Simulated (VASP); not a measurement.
BAs (space group F-43m): the band gap from VASP (plane waves, PAW) at several levels of theory. Gaps are without spin-orbit coupling. Each level names its cell: its own relaxed one, PBE's, or the starting one. A gap is the smallest over the k-mesh and a band path; hybrids may have named points in place of the path, and GW has the mesh alone.

```tsv
level	band gap (eV)
PBEsol (own cell)	1.08
r2SCAN (own cell)	1.38
HSE06 (PBE cell)	1.87
```

The cell of the PBEsol (own cell) run:

```
CELL_PARAMETERS angstrom
      0.00000     2.38882     2.38882
      2.38882     0.00000     2.38882
      2.38882     2.38882     0.00000
ATOMIC_POSITIONS crystal
  B  0.25000 0.25000 0.25000
  As 0.00000 0.00000 0.00000
```

Only levels that ran to the end are used. Left out are those held back, those with too coarse a band path, GW runs whose mesh misses a band edge, hybrids' fits of cells that aren't cubic and levels without matching references; a question may draw on a part of the rest.

The structure comes from a computed database's BAs entry (F-43m); how it stands against other phases isn't given here.
